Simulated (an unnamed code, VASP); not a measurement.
# ZrN (ZrN strained to the junction's net): VASP beside the unnamed code

Wanted: the spread between two codes on one cell, functional and k mesh. The cell is generated by rule, not measured, and may not be a known phase. The structure shown is the end of the unnamed-code relaxation below.

Calculated with the unnamed code; plane waves, with VASP 6.6.1 beside it; PBE.

### 1. The structure

It takes space group R-3m (No. 166, trigonal). Conventional cell: a = 3.236 Å, b = 3.236 Å, c = 7.984 Å, α = 90.00°, β = 90.00°, γ = 120.00°. Zr has 6 N at 2.29 Å nearest. N has 6 Zr at 2.29 Å nearest. Farther neighbours and most contacts between anions are not listed.

Coordinates:

```
Zr N
1.0
     3.23600    0.00000    0.00000
    -1.61800    2.80246    0.00000
     0.00000    0.00000    7.98414
Zr N
3 3
Direct
  0.00000 0.00000 0.00000
  0.66667 0.33333 0.33333
  0.33333 0.66667 0.66667
  0.33333 0.66667 0.16667
  0.00000 0.00000 0.50000
  0.66667 0.33333 0.83333
```

### 2. The unnamed code: relaxation, PBE

The unnamed code runs on its default PAW (the set named soft_2) files.

This run makes the geometry at which the two programs are then compared.

File input.yaml:

```yaml
crystal:
  lattice:
    - [3.236, 0.0, 0.0]
    - [-1.618, 2.8024582066, 0.0]
    - [0.0, 0.0, 7.9960531498]
  atoms:
    - { symbol: Zr, position: [0.0, 0.0, 0.0] }
    - { symbol: "N", position: [0.3333333333, 0.6666666667, 0.1666666667] }
    - { symbol: Zr, position: [0.6666666667, 0.3333333333, 0.3333333333] }
    - { symbol: "N", position: [0.0, 0.0, 0.5] }
    - { symbol: Zr, position: [0.3333333333, 0.6666666667, 0.6666666667] }
    - { symbol: "N", position: [0.6666666667, 0.3333333333, 0.8333333333] }
kpoints:
  mp_grid: { grid: [12, 12, 4] }
scf:
  occupations: { method: fermi_dirac, width: 0.1 }
  max_iter: 150
hamiltonian:
  xc: pbe
relax:
  f_tol: 0.01
  max_steps: 40
  cell: { fix: [a, b, angles] }
```

Run with:

```bash
> dft run input.yaml --threads 4 --pin off --max-ram 10240MiB --backend cpu --events-out ev --progress --plain --runs-dir out
```

Numbers of over 12 decimals in the logs are rounded to 6 here.

The log of the run:

```text
Engine: dft, aarch64-unknown-linux-gnu
Pseudopotentials: kind: paw
Pseudopotential: Zr, paw, valence charge 12, recommended cutoff 420 eV (normal), Zr.paw
Pseudopotential: N, paw, valence charge 5, recommended cutoff 420 eV (normal), N.paw
Functional definition: PBE
  parameter kappa = 0.804
  parameter beta = 0.066725
  exchange = pbe_x(kappa = kappa, mu = beta*pi^2/3)
  correlation = pbe_c(beta = beta)
Crystal: 6 atoms, lattice volume = 72.514 Å³
Basis set: ecut = 420 eV, 1443 PW (Γ), exchange–correlation on 48×48×108 points (8 copies of the dense FFT grid, shifted against one another)
Bands: 32, of which v1, the nominal top of the filled ones, is band 26 counted from 1 (25 counted from 0)
Symmetry: 36 space group operations
Space group: R-3m (ITA 166), of the structure as read, at distance tolerance 4.2e-5 Å
k-points: 69 of 576
Non-local potential: Zr, projectors of the file, l = 0: 3, l = 1: 2, l = 2: 2, l = 3: 2
Non-local potential: N, projectors of the file, l = 0: 2, l = 1: 2, l = 2: 1
PAW form: soft (Blöchl's): semilocal exchange-correlation on the pseudo side does not see the compensation charge
PAW one-centre angular grid: Zr, 590 points (default); XC on 64 Gauss nodes
PAW one-centre angular grid: N, 110 points (default); XC on 64 Gauss nodes
Initial density: superposition of atomic densities (neutral atoms: chi_scale 0, normalization atom), corrected by the library's trained network
Initial wavefunctions: pseudopotential atomic-orbital guess
Functional: x = pbe(κ = 0.804, μ = 0.219515), c = pbe(β = 0.066725)
SCF iter   1: F=—  HF=-13713.966508 eV  |F-HF|=—  |Δ(HF+E_count)|=         —  Δρ=1.22e-3  dr2=1.15e-3  ethr=1.77e-3  ⟨swp⟩=4.7  Hψ=8433  notcnv=0
preconditioner: auto → Kerker (q_TF=auto, 2.573 Å⁻¹)  [metal: Δε(μ)=0.020 eV  Ē_g=17.402 eV  σ=0.100 eV  W_gap=0.05  n_scr=24 (ndim 8)  ℏωp=29.3 eV  f_vac=0.000  D(μ)=1.88/eV (n_scr^D=4)]
SCF iter   2: F=—  HF=-13713.964694 eV  |F-HF|=—  |Δ(HF+E_count)|=   1.81e-3  Δρ=4.31e-4  dr2=6.92e-5  ethr=2.25e-6  ⟨swp⟩=2.0  Hψ=4516  notcnv=0
SCF iter   3: F=—  HF=-13713.964759 eV  |F-HF|=—  |Δ(HF+E_count)|=   6.52e-5  Δρ=2.18e-4  dr2=1.88e-5  ethr=1.36e-7  ⟨swp⟩=2.1  Hψ=2965  notcnv=0
SCF iter   4: F=—  HF=-13713.964775 eV  |F-HF|=—  |Δ(HF+E_count)|=   1.60e-5  Δρ=3.47e-5  dr2=4.61e-7  ethr=3.69e-8  ⟨swp⟩=2.2  Hψ=3718  notcnv=0
iter 5 did not close the SCF: its close was put off for the readings that it lacked (scf_convergence_deferred on its scf_iter line)
SCF iter   5: F=-13713.964776 eV  HF=-13713.964776 eV  |F-HF|=4.40e-8  |Δ(HF+E_count)|=   2.31e-7  Δρ=1.04e-5  dr2=8.42e-8  ethr=9.05e-10  ⟨swp⟩=2.0  Hψ=3798  notcnv=0
SCF iter   6: F=-13713.964776 eV  HF=-13713.964776 eV  |F-HF|=6.44e-10  |Δ(HF+E_count)|=   7.81e-9  Δρ=2.42e-6  dr2=3.00e-9  ethr=1.65e-10  ⟨swp⟩=2.0  Hψ=7194  notcnv=0
SCF 1 converged in 6 iterations: F = -13713.964776 eV  dr2 = 3.00e-9
  greatest PAW one-centre occupation: 0.996 electrons in one spin orbital (limit 2), on the Zr atom at site 4 (counted from 0), in its partial waves of l = 0
relax step   1: F+E_penalty+E_count = -13713.96477564 eV  Δ(F+E_penalty+E_count) = +0.000e0 eV  max|allowed force component| = 3.357e-27 eV/Å  Δτ_max = 0.0000 Å  P = +0.862 GPa  Ω = 72.514 Å³  fix = [a, b, alpha, beta, gamma]  reactions: a +1.609, b +1.609 GPa  (6 SCF iters, dr2 threshold 1.00e-7 eV, accepted)
[...]
relax step   2: F+E_penalty+E_count = -13713.96526572 eV  Δ(F+E_penalty+E_count) = -4.901e-4 eV  max|allowed force component| = 7.408e-26 eV/Å  Δτ_max = 0.0000 Å  P = +1.640 GPa  Ω = 72.296 Å³  energy of the carried Pulay correction = +4.988e-4 eV  fix = [a, b, alpha, beta, gamma]  (4 SCF iters, dr2 threshold 6.00e-7 eV, rejected (line search))
[...]
relax step   3: F+E_penalty+E_count = -13713.96523523 eV  Δ(F+E_penalty+E_count) = -4.596e-4 eV  max|allowed force component| = 1.081e-28 eV/Å  Δτ_max = 0.0000 Å  P = +1.245 GPa  Ω = 72.406 Å³  energy of the carried Pulay correction = +2.463e-4 eV  fix = [a, b, alpha, beta, gamma]  reactions: a +1.868, b +1.868 GPa  (6 SCF iters, accepted)
[...]
relax step   4: F+E_penalty+E_count = -13713.96499430 eV  Δ(F+E_penalty+E_count) = +2.409e-4 eV  max|allowed force component| = 3.449e-28 eV/Å  Δτ_max = 0.0000 Å  P = +1.240 GPa  Ω = 72.406 Å³  fix = [a, b, alpha, beta, gamma]  reactions: a +1.865, b +1.865 GPa  stress off target by 1.08e-2 GPa on what of the cell is left free  SCF on the basis re-selected at this cell (its energy is not comparable with the rows above)  (4 SCF iters)
basis re-selected at this cell: Δ(F+E_penalty+E_count) = +2.409e-4 eV, ΔP = -0.005 GPa vs the last step (what re-selecting the basis moved, of the pressure what is left beyond the Pulay correction that the steps carried, after the strain that the cell walked since its last selection, with what the two solves' SCF thresholds leave and, on support functions, any second-order correction that the steps lacked; it is no m [...]
SCF converged after 4 iterations
Free energy (F): -13713.964994 eV
Harris-Foulkes:  -13713.964994 eV  (|F-HF|=1.82e-12)
Internal energy: -13713.902652 eV  (E = F + TS)
E sigma→0 (E₀):  -13713.933823 eV
Entropy (-TS):   -0.062342 eV (-10.390 meV/atom)
Fermi energy:    17.637559 eV
--- Per-component energies (eV) ---
  E_band       = -79.410501
  E_kinetic    = 1402.511320
  E_local      = -1871.417434  (includes V_loc(G=0)·N_el)
  E_nonlocal   = 369.486453
  E_hartree    = 563.569621
  E_xc         = -672.809377
  E_vxc        = -812.248842  (∫ρ·V_xc dr)
  E_paw        = -9241.284475  (= ΣΔE_a)
  E_vpaw       = -294.881565  (= ΣTr[D̂ρ^β])
  E_aug_tail   = 0.000348  (compensation charges beyond the density's cutoff)
  E_ewald      = -4263.959109
  E_smearing   = -0.062342  (= −TS)
  E_closure    = -0.000000  (closes the sum)
  Σ components = -13713.964994   (vs F -13713.964994, Δ=0.00e0)
--- Forces (eV/Å), atoms counted from 1 ---
  atom   1  Zr     0.00000000     0.00000000     0.00000000
  atom   2  N      0.00000000     0.00000000     0.00000000
  atom   3  Zr    -0.00000000    -0.00000000     0.00000000
  atom   4  N      0.00000000     0.00000000     0.00000000
  atom   5  Zr     0.00000000     0.00000000     0.00000000
  atom   6  N      0.00000000    -0.00000000    -0.00000000
  max |Σ_I F_I| component: 3.63e-28 eV/Å
--- Stress (GPa, compression-positive) ---
        1.865346       0.000000      -0.000000
       -0.000000       1.865346       0.000000
       -0.000000       0.000000      -0.010842
  P = ⅓ Tr σ = 1.2400 GPa (12.400 kbar)
--- Relaxed structure (3 steps of the walk, 2 accepted, 1 SCFs on fresh bases) ---
  F+E_penalty+E_count = -13713.96499430 eV   max|allowed force component| = 3.449e-28 eV/Å   (the final SCF, on the basis selected at the relaxed cell)
  cell:  # Å, volume = 72.4063 Å³
    - [3.236000, 0, 0]
    - [-1.618000, 2.802458, 0]
    - [0, 0, 7.984145]
  atoms:
    - { symbol: Zr, position: [0, 0, 0] }
    - { symbol: N, position: [0.333333, 0.666667, 0.166667] }
    - { symbol: Zr, position: [0.666667, 0.333333, 0.333333] }
    - { symbol: N, position: [0, 0, 0.500000] }
    - { symbol: Zr, position: [0.333333, 0.666667, 0.666667] }
    - { symbol: N, position: [0.666667, 0.333333, 0.833333] }
```

Run time: 8.8 s. Hardware: 4 threads of Arm Neoverse V1, shared host; peak memory 0.47 GiB.

### 3. VASP: single point, PBE

The same cell, functional, mesh and smearing now go to VASP, with its own data sets.

Lines of VASP's logs that name or quote its potential files are left out.

File INCAR:

```
SYSTEM = ZrN
PREC = Accurate
ENCUT = 600
EDIFF = 1E-06
NELM = 120
ISMEAR = -1
SIGMA = 0.1
LREAL = .FALSE.
ALGO = Normal
GGA = PE
NBANDS = 31
LASPH = .TRUE.
LORBIT = 11
LWAVE = .FALSE.
LCHARG = .FALSE.
ISIF = 2
GGA_COMPAT = .FALSE.
KPAR = 2
```

File POSCAR:

```
ZrN
1.0
    3.2360000000      0.0000000000      0.0000000000
   -1.6180000000      2.8024582066      0.0000000000
    0.0000000000      0.0000000000      7.9841449824
Zr N
3 3
Direct
    0.0000000000      0.0000000000      0.0000000000
    0.6666666667      0.3333333333      0.3333333333
    0.3333333333      0.6666666667      0.6666666667
    0.3333333333      0.6666666667      0.1666666667
    0.0000000000      0.0000000000      0.5000000000
    0.6666666667      0.3333333333      0.8333333333
```

File KPOINTS:

```
Automatic mesh
0
Gamma
12 12 4
0 0 0
```

The projector-augmented-wave data sets are Zr_sv and N (PBE family, release 64).

Run with:

```bash
> mpirun -np 2 vasp_std
```

The log of the run:

```text
[banner, memory and clock lines left out]
running    2 mpi-ranks, on    1 nodes
 distrk:  each k-point on    1 cores,    2 groups
 distr:  one band on    1 cores,    1 groups

 POSCAR found type information on POSCAR ZrN
 POSCAR found :  2 types and       6 ions
 LDA part: xc-table for (Slater+PW92), standard interpolation
 POSCAR, INCAR and KPOINTS ok, starting setup
 FFT: planning ... GRIDC
 FFT: planning ... GRID_SOFT
 FFT: planning ... GRID
 WAVECAR not read
 entering main loop
       N       E                     dE             d eps       ncg     rms          rms(c)
DAV:   1     0.544472240534E+03    0.54447E+03   -0.30760E+04  4278   0.187E+03
DAV:   2    -0.249872210524E+02   -0.56946E+03   -0.55588E+03  5141   0.503E+02
DAV:   3    -0.692440041685E+02   -0.44257E+02   -0.43756E+02  6684   0.125E+02
DAV:   4    -0.714990078690E+02   -0.22550E+01   -0.22527E+01  6354   0.242E+01
DAV:   5    -0.715502570125E+02   -0.51249E-01   -0.51245E-01  5939   0.366E+00    0.375E+01
DAV:   6    -0.612288349356E+02    0.10321E+02   -0.65030E+01  4960   0.404E+01    0.161E+01
DAV:   7    -0.611839355128E+02    0.44899E-01   -0.58587E+00  6748   0.109E+01    0.918E+00
DAV:   8    -0.611617386691E+02    0.22197E-01   -0.34775E-01  5102   0.389E+00    0.974E-01
DAV:   9    -0.611501422169E+02    0.11596E-01   -0.14100E-01  6009   0.154E+00    0.660E-01
DAV:  10    -0.611494998937E+02    0.64232E-03   -0.17410E-02  5438   0.873E-01    0.160E-01
DAV:  11    -0.611495875028E+02   -0.87609E-04   -0.63650E-04  6520   0.190E-01    0.406E-02
DAV:  12    -0.611495645325E+02    0.22970E-04   -0.51978E-05  5778   0.437E-02    0.137E-02
DAV:  13    -0.611495646372E+02   -0.10467E-06   -0.35907E-06  4519   0.129E-02
   1 F= -.61149565E+02 E0= -.61118412E+02  d E =-.623061E-01
```

Parts of OUTCAR (step 3):

```text
ion  position               nearest neighbor table
   1  0.000  0.000  0.000-   4 2.29   6 2.29   4 2.29   6 2.29   6 2.29   4 2.29   2 3.25   3 3.25
                             3 3.25   2 3.25   3 3.25   2 3.25
   2  0.667  0.333  0.333-   4 2.29   4 2.29   4 2.29   5 2.29   5 2.29   5 2.29   1 3.25   1 3.25
                             1 3.25   3 3.25   3 3.25   3 3.25
   3  0.333  0.667  0.667-   6 2.29   6 2.29   6 2.29   5 2.29   5 2.29   5 2.29   1 3.25   1 3.25
                             1 3.25   2 3.25   2 3.25   2 3.25
   4  0.333  0.667  0.167-   2 2.29   2 2.29   2 2.29   1 2.29   1 2.29   1 2.29
   5  0.000  0.000  0.500-   2 2.29   3 2.29   3 2.29   2 2.29   2 2.29   3 2.29
   6  0.667  0.333  0.833-   3 2.29   3 2.29   3 2.29   1 2.29   1 2.29   1 2.29

  LATTYP: Found a hexagonal cell.
 ALAT       =     3.2360000000
 C/A-ratio  =     2.4672883135

 Subroutine GETGRP returns: Found 12 space group operations
 (whereof 12 operations were pure point group operations)

The static configuration has the point symmetry D_3d.

 Found     69 irreducible k-points:

   k-points           NKPTS =     69   k-points in BZ     NKDIM =     69   number of bands    NBANDS=     31

   dimension x,y,z NGX =    28 NGY =   28 NGZ =   64
   dimension x,y,z NGXF=    56 NGYF=   56 NGZF=  128

   ENCUT  =  600.0 eV  44.10 Ry    6.64 a.u.   6.46  6.46 15.95*2*pi/ulx,y,z

   NELECT =      51.0000    total number of electrons

 k-points in reciprocal lattice and weights: Automatic mesh
   0.00000000  0.00000000  0.00000000       0.002
   0.08333333  0.00000000  0.00000000       0.010
   0.16666667  0.00000000  0.00000000       0.010
   0.25000000  0.00000000  0.00000000       0.010
   0.33333333  0.00000000  0.00000000       0.010
   0.41666667  0.00000000  0.00000000       0.010
   0.50000000  0.00000000  0.00000000       0.005
   0.08333333  0.08333333  0.00000000       0.010
   0.16666667  0.08333333  0.00000000       0.021
[...]
0.33333333  0.25000000  0.50000000       0.021
   0.33333333  0.33333333  0.50000000       0.003

 average (electrostatic) potential at core
       1 -72.3686       2 -72.3686       3 -72.3686       4 -57.5923       5 -57.5923
       6 -57.5923

 E-fermi :  11.9349

 k-point     1 :       0.0000    0.0000    0.0000
  band No.  band energies     occupation
    ...
     23       9.3037      2.00000
     24       9.3037      2.00000
     25      11.4826      1.97851
     26      11.5819      1.94306
     27      11.5819      1.94306
     28      13.3235      0.00000
     29      13.3235      0.00000
     30      13.5285      0.00000
     31      13.5286      0.00000

 k-point     2 :       0.0833    0.0000    0.0000
  band No.  band energies     occupation
    ...
     23       8.9596      2.00000
     24       9.0329      2.00000
     25      11.5303      1.96563
     26      11.7991      1.59077
     27      11.8646      1.33787
     28      12.5294      0.00523
     29      13.0851      0.00002
     30      13.5494      0.00000
     31      13.8007      0.00000

 k-point     3 :       0.1667    0.0000    0.0000
  band No.  band energies     occupation
    ...
     22       7.5117      2.00000
     23       8.2870      2.00000
     24       8.4755      2.00000
     25      11.4649      1.98197
     26      11.5258      1.96710
     27      12.4039      0.01820
     28      12.5236      0.00553
     29      13.2126      0.00001
     30      13.4864      0.00000
     31      14.5199      0.00000

  Total        0.9078755      0.9078755      0.0613610      0.0000000      0.0000000      0.0000000
  in kB       20.0891157     20.0891157      1.3577721      0.0000000      0.0000000      0.0000000
  external PRESSURE =      13.8453345 kB  Pullay stress =       0.0000000 kB

  energy-cutoff  :      600.00
  volume of cell :       72.41
      direct lattice vectors                 reciprocal lattice vectors
     3.236000000  0.000000000  0.000000000     0.309023486  0.178414793  0.000000000
    -1.618000000  2.802458207  0.000000000     0.000000000  0.356829585  0.000000000
     0.000000000  0.000000000  7.984144982     0.000000000  0.000000000  0.125248227

 POSITION                                       TOTAL-FORCE (eV/Angst)
 -----------------------------------------------------------------------------------
      0.00000      0.00000      0.00000         0.000000     -0.000000     -0.000000
      1.61800      0.93415      2.66138         0.000000     -0.000000     -0.000000
     -0.00000      1.86831      5.32276        -0.000000      0.000000      0.000000
     -0.00000      1.86831      1.33069        -0.000000     -0.000000      0.000000
      0.00000      0.00000      3.99207        -0.000000     -0.000000     -0.000000
      1.61800      0.93415      6.65345        -0.000000     -0.000000     -0.000000
 -----------------------------------------------------------------------------------
    total drift:                               -0.000000      0.000000      0.000000

  FREE ENERGIE OF THE ION-ELECTRON SYSTEM (eV)
  ---------------------------------------------------
  free  energy   TOTEN  =       -61.1495646372 eV

  energy  without entropy=      -61.0872585624  energy(sigma->0) =      -61.11841160

 total charge
# of ion       s       p       d       tot
------------------------------------------
    1        2.160   6.031   1.670   9.860
    2        2.160   6.031   1.670   9.860
    3        2.160   6.031   1.670   9.860
    4        1.239   2.466   0.000   3.705
    5        1.239   2.466   0.000   3.705
    6        1.239   2.466   0.000   3.705
--------------------------------------------------
tot         10.199  25.489   5.009  40.696

[... 3 further parts left out ...]
```

The run ends at a pressure of 1.38 GPa.

### 4. Comparison

Known differences besides the potentials themselves: the cutoff is 420 eV in the unnamed code and 600 eV in VASP; the unnamed code's pressure holds a Pulay correction, VASP's none. Total energies have different zeros and are not compared.

Both answers:

| quantity | unnamed code | VASP | difference |
| --- | --- | --- | --- |
| pressure (GPa) | 1.24 | 1.38 | -0.14 |

### 5. Summary of results

```
difference in pressure (single point, PBE) : -0.14 GPa
```

In words: The difference in pressure is -0.14 GPa (single point, PBE), within the 1 GPa picked in this series as the mark of a large difference. How closely two codes agree says nothing of how well the functional describes the real material.

[Lines on the potential files, build, host, timing and source positions are cut from VASP's logs without a mark.]

[Logs are printed without paths, hosts, clocks, repeated set-up lines and the standing remarks that a program may print on its own settings, such as how far it seeks lower states.]

[Hosts, paths, dates, database ids (printed as entryN), source tags and the programs' standing remarks are cut or masked in the printed files.]

[VASP runs that did not converge can be left out without a line of their own.]
